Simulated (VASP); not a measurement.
Calculation: PBE GGA, VASP's PBE PAW potentials (set 64) (plane waves; VASP).

Input for VASP

### INCAR
```
# general
SYSTEM =PbI2
PREC   =Accurate
ENCUT  =300
LREAL  =.FALSE.
LASPH  =.TRUE.

# electronic loop
EDIFF  =1E-6
NELM   =100
ALGO   =Normal
LMAXMIX=4

# smearing
ISMEAR =0
SIGMA  =0.05

# functional
GGA    =PE

# ions
ISIF   =2

# output
LWAVE  =.FALSE.
LCHARG =.FALSE.
```

**KPOINTS**
```
Automatic mesh
0
Gamma
3 3 1
0 0 0
```

File POSCAR:
```
PbI2
1
    4.6035560000     0.0000000000     0.0000000000
   -2.3017780000     3.9867960000     0.0000000000
    0.0000000000     0.0000000000    17.7422140000
Pb I
1 2
Direct
  0.0000000000   0.0000000000   0.5000000000
  0.3333330000   0.6666670000   0.6054610000
  0.6666670000   0.3333330000   0.3945390000
```

POTCAR, in this order: Pb_d I (PBE.64 set). Program: vasp_std.

What VASP printed:

OSZICAR:
```
       N       E                     dE             d eps       ncg     rms          rms(c)
DAV:   1     0.183048305245E+03    0.18305E+03   -0.86290E+03   132   0.773E+02
DAV:   2     0.764435168768E+01   -0.17540E+03   -0.17448E+03   156   0.257E+02
DAV:   3    -0.818640816290E+01   -0.15831E+02   -0.15783E+02   118   0.810E+01
DAV:   4    -0.879927673530E+01   -0.61287E+00   -0.61245E+00   158   0.226E+01
DAV:   5    -0.880543165361E+01   -0.61549E-02   -0.61545E-02   132   0.159E+00    0.326E+00
DAV:   6    -0.859925723805E+01    0.20617E+00   -0.52866E-01   130   0.483E+00    0.221E+00
DAV:   7    -0.859717096102E+01    0.20863E-02   -0.25663E-01   130   0.255E+00    0.936E-01
DAV:   8    -0.859629308192E+01    0.87788E-03   -0.37106E-02   114   0.161E+00    0.316E-01
DAV:   9    -0.859662903746E+01   -0.33596E-03   -0.27058E-03   124   0.388E-01    0.131E-01
DAV:  10    -0.859684519814E+01   -0.21616E-03   -0.46376E-04   116   0.184E-01    0.377E-02
DAV:  11    -0.859689194862E+01   -0.46750E-04   -0.32882E-05   148   0.433E-02    0.195E-02
DAV:  12    -0.859694669041E+01   -0.54742E-04   -0.22324E-05   122   0.289E-02    0.436E-03
DAV:  13    -0.859695540820E+01   -0.87178E-05   -0.92997E-07   100   0.590E-03    0.157E-03
DAV:  14    -0.859698059249E+01   -0.25184E-04   -0.12379E-06    88   0.636E-03    0.121E-03
DAV:  15    -0.859699029093E+01   -0.96984E-05   -0.27461E-07    98   0.331E-03    0.498E-04
DAV:  16    -0.859699738043E+01   -0.70895E-05   -0.16548E-07    86   0.161E-03    0.383E-04
DAV:  17    -0.859699893012E+01   -0.15497E-05   -0.24573E-08    68   0.951E-04    0.114E-04
DAV:  18    -0.859699937483E+01   -0.44470E-06   -0.11664E-08    64   0.691E-04
   1 F= -.85969994E+01 E0= -.85969994E+01  d E =-.705765E-14
```

File OUTCAR:
```
------------------------ aborting loop because EDIFF is reached ----------------------------------------
  FORCE on cell =-STRESS in cart. coord.  units (eV):
  Direction    XX          YY          ZZ          XY          YZ          ZX
  --------------------------------------------------------------------------------------
  Total        0.3912706      0.3912706      0.1156214      0.0000000      0.0000000      0.0000000
  in kB        1.9251412      1.9251408      0.5688837      0.0000000      0.0000000      0.0000000
  external PRESSURE =       1.4730552 kB  Pullay stress =       0.0000000 kB
  volume of cell :      325.63
      direct lattice vectors                 reciprocal lattice vectors
     4.603556000  0.000000000  0.000000000     0.217223381  0.125413992  0.000000000
    -2.301778000  3.986796000  0.000000000     0.000000000  0.250827983  0.000000000
     0.000000000  0.000000000 17.742214000     0.000000000  0.000000000  0.056362752
  FREE ENERGIE OF THE ION-ELECTRON SYSTEM (eV)
  ---------------------------------------------------
  free  energy   TOTEN  =        -8.5969993748 eV

  energy  without entropy=       -8.5969993748  energy(sigma->0) =       -8.59699937
```
(Selected blocks of OUTCAR.)

At this cut-off the stress carries a Pulay error, which pulls relaxed volumes low. The cell holds a wide vacuum, so values per volume refer to the whole cell.

The cell is a sheet with vacuum, built from a generated structure.
